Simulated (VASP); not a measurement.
# Hf2CO2 in VASP: single point with PBE+D3(BJ)

Aim: the single point of Hf2CO2 with PBE+D3(BJ).

Everything below comes from runs of VASP 6.6.1. Logs are shortened: lines on timing, memory, paths and dates and some standing lists are left out, and cuts for length are marked.

## Step 1: The cell of the first run

The cell holds a slab with vacuum, 5 atoms: a = 3.286 Å, b = 3.286 Å, c = 25.900 Å, α = 90.00°, β = 90.00°, γ = 120.00°.

## Step 2: Single point, PBE+D3(BJ)

INCAR

```
SYSTEM = Hf2CO2
ALGO = Normal
DIPOL = 0.5 0.5 0.616
EDIFF = 1E-6
ENCUT = 520
GGA = PE
GGA_COMPAT = .FALSE.
IDIPOL = 3
ISIF = 2
ISMEAR = 0
IVDW = 12
LASPH = .TRUE.
LCHARG = .FALSE.
LDIPOL = .TRUE.
LREAL = .FALSE.
LWAVE = .FALSE.
NBANDS = 26
NELM = 120
NELMDL = -8
PREC = Accurate
SIGMA = 0.04
```

KPOINTS

```
k-points
0
G
  12 12 1
  0 0 0
```

POSCAR

```
Hf2CO2
1.0
    3.2858156674      0.0000000000      0.0000000000
   -1.6429078337      2.8455998402      0.0000000000
    0.0000000000      0.0000000000     25.9000000000
O Hf C
2 2 1
Direct
    0.0000000000      0.0000000000      0.5274945116
    0.3333333333      0.6666666667      0.7043361507
    0.3333333333      0.6666666667      0.5623972919
    0.0000000000      0.0000000000      0.6685877018
    0.6666666667      0.3333333333      0.6156499142
```

Potentials or basis: VASP PAW PBE potentials, release 64 (O, Hf_pv, C).

Command:

```
$ cat potpaw_PBE.64/O/POTCAR potpaw_PBE.64/Hf_pv/POTCAR potpaw_PBE.64/C/POTCAR > POTCAR
$ mpirun -np 1 vasp_std > vasp.out
```

OUTCAR:

```text
SYSTEM = Hf2CO2
   EDIFF = 1E-6
   ENCUT = 520
   GGA = PE
   ISIF = 2
   ISMEAR = 0
   IVDW = 12
   LASPH = .TRUE.
   LREAL = .FALSE.
   NELM = 120
   NELMDL = -8
   PREC = Accurate
 IVDW          = 12

 ion  position               nearest neighbor table
   1  0.000  0.000  0.527-   3 2.10   3 2.10   3 2.10
   2  0.333  0.667  0.704-   4 2.11   4 2.11   4 2.11
   3  0.333  0.667  0.562-   1 2.10   1 2.10   1 2.10   5 2.35   5 2.35   5 2.35   4 3.34   4 3.34
                             4 3.34
   4  0.000  0.000  0.669-   2 2.11   2 2.11   2 2.11   5 2.34   5 2.34   5 2.34   3 3.34   3 3.34
                             3 3.34
   5  0.667  0.333  0.616-   4 2.34   4 2.34   4 2.34   3 2.35   3 2.35   3 2.35

  LATTYP: Found a hexagonal cell.
 ALAT       =     3.2858156674
 C/A-ratio  =     7.8823654829

  Lattice vectors:

 A1 = (   3.2858156674,   0.0000000000,   0.0000000000)
 A2 = (  -1.6429078337,   2.8455998402,   0.0000000000)
 A3 = (   0.0000000000,   0.0000000000,  25.9000000000)

Analysis of symmetry for initial positions (statically):
=====================================================================
 Subroutine PRICEL returns:
 Original cell was already a primitive cell.

 Routine SETGRP: Setting up the symmetry group for a
 hexagonal supercell.

 Subroutine GETGRP returns: Found  6 space group operations
 (whereof  6 operations were pure point group operations)
 out of a pool of 24 trial point group operations.

The static configuration has the point symmetry C_3v.

Analysis of symmetry for dynamics (positions and initial velocities):
=====================================================================
 Subroutine PRICEL returns:
 Original cell was already a primitive cell.

 Routine SETGRP: Setting up the symmetry group for a
 hexagonal supercell.

 Subroutine GETGRP returns: Found  6 space group operations
 (whereof  6 operations were pure point group operations)
 out of a pool of 24 trial point group operations.

The dynamic configuration has the point symmetry C_3v.

 Subroutine INISYM returns: Found  6 space group operations
 (whereof  6 operations are pure point group operations),
 and found     1 'primitive' translations

----------------------------------------------------------------------------------------

                                     Primitive cell

  volume of cell :     242.1680

  direct lattice vectors                    reciprocal lattice vectors
     3.285815667  0.000000000  0.000000000     0.304338436  0.175709878  0.000000000
    -1.642907834  2.845599840  0.000000000     0.000000000  0.351419755  0.000000000
     0.000000000  0.000000000 25.900000000     0.000000000  0.000000000  0.038610039

  length of vectors
     3.285815667  3.285815667 25.900000000     0.351419755  0.351419755  0.038610039

  position of ions in fractional coordinates (direct lattice)
     0.000000000  0.000000000  0.527494512
     0.333333333  0.666666667  0.704336151
     0.333333333  0.666666667  0.562397292
     0.000000000  0.000000000  0.668587702
     0.666666667  0.333333333  0.615649914

  ion indices of the primitive-cell ions
   primitive index   ion index
                 1           1
                 2           2
                 3           3
                 4           4
                 5           5

----------------------------------------------------------------------------------------

 KPOINTS: k-points

Automatic generation of k-mesh.
 Grid dimensions read from file:
 generate k-points for:   12   12    1

 Generating k-lattice:

  Cartesian coordinates                     Fractional coordinates (reciprocal lattice)
     0.025361536  0.014642490  0.000000000     0.083333333 -0.000000000  0.000000000
     0.000000000  0.029284980  0.000000000     0.000000000  0.083333333  0.000000000
     0.000000000  0.000000000  0.038610039     0.000000000  0.000000000  1.000000000

  Length of vectors
     0.029284980  0.029284980  0.038610039

  Shift w.r.t. Gamma in fractional coordinates (k-lattice)
     0.000000000  0.000000000  0.000000000

 Subroutine IBZKPT returns following result:
 ===========================================

 Found     19 irreducible k-points:

 Following reciprocal coordinates:
            Coordinates               Weight
  0.000000  0.000000  0.000000      1.000000
  0.083333 -0.000000  0.000000      6.000000
  0.166667 -0.000000  0.000000      6.000000
  0.250000  0.000000  0.000000      6.000000
  0.333333 -0.000000  0.000000      6.000000
  0.416667 -0.000000  0.000000      6.000000
[... 11 lines left out ...]
  0.333333  0.250000  0.000000     12.000000
  0.333333  0.333333  0.000000      2.000000
   k-points           NKPTS =     19   k-points in BZ     NKDIM =     19   number of bands    NBANDS=     26
   number of dos      NEDOS =    301   number of ions     NIONS =      5
   total plane-waves  NPLWV = 112896
   dimension x,y,z NGX =    24 NGY =   24 NGZ =  196
   dimension x,y,z NGXF=    48 NGYF=   48 NGZF=  392
   ions per type =               2   2   1
   NGX,Y,Z   is equivalent  to a cutoff of  12.14, 12.14, 12.58 a.u.
   NGXF,Y,Z  is equivalent  to a cutoff of  24.29, 24.29, 25.16 a.u.
 SYSTEM =  Hf2CO2
   PREC   = accura    normal or accurate (medium, high low for compatibility)
   ISTART =      0    job   : 0-new  1-cont  2-samecut
   ICHARG =      2    charge: 1-file 2-atom 10-const
   ISPIN  =      1    spin polarized calculation?
   LNONCOLLINEAR =      F non collinear calculations
   LSORBIT =      F    spin-orbit coupling
   LASPH  =      T    aspherical Exc in radial PAW
   ENCUT  =  520.0 eV  38.22 Ry    6.18 a.u.   6.11  6.11 48.16*2*pi/ulx,y,z
   NELM   =    120;   NELMIN=  2; NELMDL= -8     # of ELM steps
   EDIFF  = 0.1E-05   stopping-criterion for ELM
   LREAL  =      F    real-space projection
   EDIFFG = 0.1E-04   stopping-criterion for IOM
   NSW    =      0    number of steps for IOM
   IBRION =     -1    ionic relax: 0-MD 1-quasi-New 2-CG
   NFREE  =      0    steps in history (QN), initial steepest desc. (CG)
   ISIF   =      2    stress and relaxation
   ISYM   =      2    0-nonsym 1-usesym 2-fastsym
   POTIM  = 0.5000    time-step for ionic-motion
   TEBEG  =    0.0;   TEEND  =   0.0 temperature during run
   PSTRESS=    0.0 pullay stress
   NELECT =      36.0000    total number of electrons
   NUPDOWN=      -1.0000    fix difference up-down
   EMIN   =  10.00;   EMAX   =-10.00  energy-range for DOS
   EFERMI =   0.00;   METHOD = LEGACY
   ISMEAR =     0;   SIGMA  =   0.04  broadening in eV -4-tet -1-fermi 0-gaus
   EFERMI_NEDOS =   21; number of points for ismear=-14 and -15
   IALGO  =     38    algorithm
   IMIX   =      4    mixing-type and parameters
     AMIX     =   0.40;   BMIX     =  1.00
     AMIX_MAG =   1.60;   BMIX_MAG =  1.00
  volume/ion in A,a.u.               =      48.43       326.85
  Fermi-wavevector in a.u.,A,eV,Ry     =   0.867235  1.638836 10.232892  0.752096
  Thomas-Fermi vector in A             =   1.985739
   LORBIT       =      0    0 simple, 1 ext, 2 COOP (PROOUT), +10 PAW based schemes
   GGA     = PE    functional components
   LHFCALC =     F    Hartree Fock is set to
   AEXX    =    0.0000 exact exchange contribution
   IVDW    =    12    specifies the selected vdW correction
   LEPSILON=     F    determine dielectric tensor
   LRPA    =     F    only Hartree local field effects (RPA)
 non-spin polarized calculation
 Gauss-broadening in eV      SIGMA  =   0.04
  energy-cutoff  :      520.00
  volume of cell :      242.17
 maximum number of plane-waves:      6594
   NGX = 13   NGY = 13   NGZ = 97

 dipolmoment           0.000000      0.000000     -0.000001 electrons x Angstroem

 number of electron      36.0000007 magnetization

 dipolmoment           0.000000      0.000000      0.010760 electrons x Angstroem

 Free energy of the ion-electron system (eV)
  ---------------------------------------------------
  ext. energy  EPLUGINS =         0.00000000
  ---------------------------------------------------
  free energy    TOTEN  =       -50.65948430 eV

  energy without entropy =      -50.65948430  energy(sigma->0) =      -50.65948430

 E-fermi :  -2.4120     XC(G=0):  -3.4069

 val. band max:       -2.6427006977   @ k =   0.0000   0.0000   0.0000
 cond. band min:      -1.5717710493   @ k =   0.5000   0.0000   0.0000
 fundamental gap:      1.0709296484
 Fermi energy:        -2.4120087509

 k-point     1 :       0.0000    0.0000    0.0000
  band No.  band energies     occupation
      1     -33.4499      2.00000
      2     -33.1745      2.00000
      3     -32.9880      2.00000
      4     -32.9880      2.00000
      5     -32.9313      2.00000
      6     -32.9313      2.00000
[... 18 lines left out ...]
     25       1.5948      0.00000
     26       2.5136      0.00000

 k-point     2 :       0.0833   -0.0000    0.0000
  band No.  band energies     occupation
      1     -33.4376      2.00000
      2     -33.1809      2.00000
      3     -33.0251      2.00000
      4     -32.9975      2.00000
      5     -32.9732      2.00000
      6     -32.9388      2.00000
[... 18 lines left out ...]
     25       1.7009      0.00000
     26       2.5873      0.00000

 k-point     3 :       0.1667   -0.0000    0.0000
  band No.  band energies     occupation
      1     -33.4034      2.00000
      2     -33.2274      2.00000
      3     -33.1190      2.00000
      4     -33.0620      2.00000
      5     -33.0232      2.00000
      6     -32.9595      2.00000
[... 427 lines left out ...]
 k-point    18 :       0.3333    0.2500    0.0000
  band No.  band energies     occupation
      1     -33.5373      2.00000
      2     -33.4751      2.00000
      3     -33.3080      2.00000
      4     -33.2230      2.00000
      5     -33.1851      2.00000
      6     -33.1175      2.00000
[... 18 lines left out ...]
     25       4.1533      0.00000
     26       5.0499      0.00000

 k-point    19 :       0.3333    0.3333    0.0000
  band No.  band energies     occupation
      1     -33.5065      2.00000
      2     -33.4498      2.00000
      3     -33.3690      2.00000
      4     -33.2648      2.00000
      5     -33.1709      2.00000
      6     -33.1287      2.00000
[... 18 lines left out ...]
     25       4.5657      0.00000
     26       4.6020      0.00000

------------------------ aborting loop because EDIFF is reached ----------------------------------------

 vacuum level on the upper side and lower side of the slab       (xc-potential included)         0.087        -0.143

 Edisp (eV)   -0.91481

 E8    (eV) :    -0.4348

  FORCE on cell =-STRESS in cart. coord.  units (eV):
  Direction    XX          YY          ZZ          XY          YZ          ZX
  --------------------------------------------------------------------------------------
  -------------------------------------------------------------------------------------
  Total      -2.24750    -2.24750    -0.43791     0.00000     0.00000     0.00000
  in kB     -14.86938   -14.86938    -2.89721     0.00000     0.00000     0.00000
  external pressure =      -10.88 kB  Pullay stress =        0.00 kB

 VOLUME and BASIS-vectors are now :
 -----------------------------------------------------------------------------
  energy-cutoff  :      520.00
  volume of cell :      242.17
      direct lattice vectors                 reciprocal lattice vectors
     3.285815667  0.000000000  0.000000000     0.304338436  0.175709878  0.000000000
    -1.642907834  2.845599840  0.000000000     0.000000000  0.351419755  0.000000000
     0.000000000  0.000000000 25.900000000     0.000000000  0.000000000  0.038610039

 POSITION                                       TOTAL-FORCE (eV/Angst)
 -----------------------------------------------------------------------------------
      0.00000      0.00000     13.66211         0.000000     -0.000000     -0.129657
     -0.00000      1.89707     18.24231         0.000000      0.000000     -0.167274
     -0.00000      1.89707     14.56609        -0.000000     -0.000000      0.283998
      0.00000      0.00000     17.31642         0.000000     -0.000000      0.072459
      1.64291      0.94853     15.94533        -0.000000     -0.000000     -0.059525
 -----------------------------------------------------------------------------------
    total drift:                                0.000000     -0.000000      0.000363

  FREE ENERGIE OF THE ION-ELECTRON SYSTEM (eV)
  ---------------------------------------------------
  free  energy   TOTEN  =       -51.5742980024 eV

  energy  without entropy=      -51.5742980024  energy(sigma->0) =      -51.57429800

 vacuum level on the upper side and lower side of the slab         2.640         2.430
```

It took 3.5 min on 1 thread of Intel Xeon 8481C, shared host; peak memory 0.4 GiB.

Results:

| Quantity | Value |
| --- | --- |
| Free energy | -51.5743 eV |
| Largest force | 0.284 eV/Å |
| Band gap on the k mesh | 1.07 eV (least direct gap 2.24 eV) |
| Dispersion energy per atom | -0.183 eV |

Forces in eV/Å, atoms in the order of the input:
```
O    0.000  0.000 -0.130
O    0.000  0.000 -0.167
Hf   0.000  0.000  0.284
Hf   0.000  0.000  0.072
C    0.000  0.000 -0.060
```

Caveat: spin-orbit coupling is left out, which moves the levels of the heavy elements.
